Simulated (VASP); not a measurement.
VASP ran on this input.

**POSCAR**
```
NiSi2
1
    0.0000000000     2.7591000000     2.7591000000
    2.7591000000     0.0000000000     2.7591000000
    2.7591000000     2.7591000000     0.0000000000
Si Ni
2 1
Direct
  0.2373147041   0.2626852959   0.2808071473
  0.7500000000   0.7500000000   0.7500000000
  0.0000000000   0.0000000000   0.0000000000
```

### INCAR
```
SYSTEM = NiSi2
PREC = Accurate
ENCUT = 400
EDIFF = 1E-6
NELM = 100
ALGO = Normal
LREAL = .FALSE.
LASPH = .TRUE.
ISMEAR = 1
SIGMA = 0.1
GGA = PE
LMAXMIX = 4
LWAVE = .FALSE.
LCHARG = .FALSE.
ISIF = 2
IBRION = 2
NSW = 40
EDIFFG = 0.01
```

**KPOINTS**
```
Automatic mesh
0
Gamma
7 7 7
0 0 0
```

POTCAR, in this order: Si Ni (PBE.64 set). Program: vasp_std.

The run wrote:

### standard output
```
 POSCAR found type information on POSCAR SiNi
 POSCAR found :  2 types and       3 ions
 Reading from existing POTCAR
 Reading from existing POTCAR
 LDA part: xc-table for (Slater+PW92), standard interpolation
 POSCAR, INCAR and KPOINTS ok, starting setup
 WAVECAR not read
 entering main loop
       N       E                     dE             d eps       ncg     rms          rms(c)
DAV:   1     0.608629134450E+02    0.60863E+02   -0.66821E+03  4520   0.112E+03
DAV:   2    -0.158173033828E+02   -0.76680E+02   -0.72071E+02  4682   0.224E+02
DAV:   3    -0.191677976013E+02   -0.33505E+01   -0.32566E+01  5673   0.527E+01
DAV:   4    -0.192339558792E+02   -0.66158E-01   -0.66043E-01  5404   0.730E+00
DAV:   5    -0.192358260028E+02   -0.18701E-02   -0.18698E-02  5821   0.126E+00    0.159E+01
DAV:   6    -0.243973330061E+02   -0.51615E+01   -0.54416E+01  4767   0.182E+02    0.260E+01
DAV:   7    -0.174515442888E+02    0.69458E+01   -0.16002E+01  5342   0.113E+02    0.425E+00
DAV:   8    -0.173326498421E+02    0.11889E+00   -0.23625E+00  6465   0.267E+01    0.243E+00
DAV:   9    -0.172985057160E+02    0.34144E-01   -0.26560E-01  5485   0.968E+00    0.597E-01
DAV:  10    -0.172970950453E+02    0.14107E-02   -0.83327E-03  6321   0.178E+00    0.297E-01
DAV:  11    -0.172971680236E+02   -0.72978E-04   -0.12067E-03  5590   0.420E-01    0.371E-02
DAV:  12    -0.172972054263E+02   -0.37403E-04   -0.92737E-05  6257   0.185E-01    0.262E-02
DAV:  13    -0.172972080894E+02   -0.26631E-05   -0.28651E-05  5174   0.106E-01    0.887E-03
DAV:  14    -0.172972084736E+02   -0.38418E-06   -0.23143E-06  5090   0.163E-02
   1 F= -.17297208E+02 E0= -.17296839E+02  d E =-.172972E+02
 curvature:   0.00 expect dE= 0.000E+00 dE for cont linesearch  0.000E+00
 trial: gam= 0.00000 g(F)=  0.488E-01 g(S)=  0.000E+00 ort = 0.000E+00 (trialstep = 0.100E+01)
 search vector abs. value=  0.488E-01
 bond charge predicted
       N       E                     dE             d eps       ncg     rms          rms(c)
DAV:   1    -0.173310872010E+02   -0.33879E-01   -0.33328E+00  4517   0.141E+01    0.360E-01
DAV:   2    -0.173354909832E+02   -0.44038E-02   -0.52702E-02  6094   0.343E+00    0.391E-01
DAV:   3    -0.173340355488E+02    0.14554E-02   -0.54243E-03  5542   0.185E+00    0.177E-01
DAV:   4    -0.173335392933E+02    0.49626E-03   -0.10508E-03  5557   0.272E-01    0.514E-02
DAV:   5    -0.173335158590E+02    0.23434E-04   -0.15009E-04  5694   0.214E-01    0.153E-02
DAV:   6    -0.173335124883E+02    0.33707E-05   -0.16026E-05  5517   0.340E-02    0.603E-03
DAV:   7    -0.173335121404E+02    0.34791E-06   -0.23821E-06  4806   0.220E-02
   2 F= -.17333512E+02 E0= -.17332802E+02  d E =-.363037E-01
 trial-energy change:   -0.036304  1 .order   -0.036662   -0.048843   -0.024481
 step:   2.2540(harm=  2.0049)  dis= 0.05205  next Energy=   -17.348156 (dE=-0.509E-01)
 bond charge predicted
       N       E                     dE             d eps       ncg     rms          rms(c)
DAV:   1    -0.173425834182E+02   -0.90709E-02   -0.52325E+00  4547   0.177E+01    0.435E-01
DAV:   2    -0.173491453006E+02   -0.65619E-02   -0.81090E-02  6105   0.407E+00    0.423E-01
DAV:   3    -0.173474007571E+02    0.17445E-02   -0.70591E-03  5531   0.208E+00    0.214E-01
DAV:   4    -0.173466357269E+02    0.76503E-03   -0.14525E-03  5557   0.321E-01    0.616E-02
DAV:   5    -0.173466035040E+02    0.32223E-04   -0.22679E-04  5760   0.252E-01    0.181E-02
DAV:   6    -0.173465988806E+02    0.46234E-05   -0.22074E-05  5512   0.407E-02    0.797E-03
DAV:   7    -0.173465982507E+02    0.62985E-06   -0.39634E-06  5322   0.295E-02
   3 F= -.17346598E+02 E0= -.17346115E+02  d E =-.493898E-01
 curvature:  -0.94 expect dE=-0.314E-02 dE for cont linesearch -0.297E-03
 trial: gam= 0.14880 g(F)=  0.334E-02 g(S)=  0.000E+00 ort =-0.393E-02 (trialstep = 0.125E+01)
 search vector abs. value=  0.325E-02
 reached required accuracy - stopping structural energy minimisation
```

**OUTCAR**
```
------------------------ aborting loop because EDIFF is reached ----------------------------------------
  FORCE on cell =-STRESS in cart. coord.  units (eV):
  Direction    XX          YY          ZZ          XY          YZ          ZX
  --------------------------------------------------------------------------------------
  Total       -1.5776281     -1.5751201     -1.5769357     -0.0088065     -0.0624625     -0.0459686
  in kB      -60.1703981    -60.0747451    -60.1439933     -0.3358798     -2.3823075     -1.7532320
  external PRESSURE =     -60.1297122 kB  Pullay stress =       0.0000000 kB
  volume of cell :       42.01
      direct lattice vectors                 reciprocal lattice vectors
     0.000000000  2.759100000  2.759100000    -0.181218513  0.181218513  0.181218513
     2.759100000  0.000000000  2.759100000     0.181218513 -0.181218513  0.181218513
     2.759100000  2.759100000  0.000000000     0.181218513  0.181218513 -0.181218513
 POSITION                                       TOTAL-FORCE (eV/Angst)
 -----------------------------------------------------------------------------------
      1.41859      1.39638      1.38569         0.023868      0.003555     -0.069377
      4.16756      4.14901      4.14219         0.122176      0.071563     -0.050170
      0.05205      2.78191      2.74942        -0.146044     -0.075118      0.119547
 -----------------------------------------------------------------------------------
    total drift:                               -0.000174      0.000430     -0.000164
  FREE ENERGIE OF THE ION-ELECTRON SYSTEM (eV)
  ---------------------------------------------------
  free  energy   TOTEN  =       -17.3465982507 eV

  energy  without entropy=      -17.3451486000  energy(sigma->0) =      -17.34611503

 reached required accuracy - stopping structural energy minimisation
```
(Selected blocks of OUTCAR.)

The run ends quietly. Is anything wrong with it?

The cause: EDIFFG is positive, so the stop tests the energy change and not the forces. The run ends without an error. Against the sound run, the energy per atom (σ→0) increases by 0.001 eV/atom; the pressure falls by 0.04 GPa; the largest force rises by 0.197 eV/Å. To mend it, set EDIFFG = -0.01.

The mended run (PBE GGA, plane waves, VASP's PBE PAW potentials (set 64)) converges, and its OSZICAR ends with
```
   8 F= -.17349479E+02 E0= -.17349008E+02  d E =-.317109E-04
```

The compound is NiSi2 in the fluorite structure. In the starting cell atoms are displaced from their ideal sites. The run is not spin-polarised, so no magnetic state was tried.
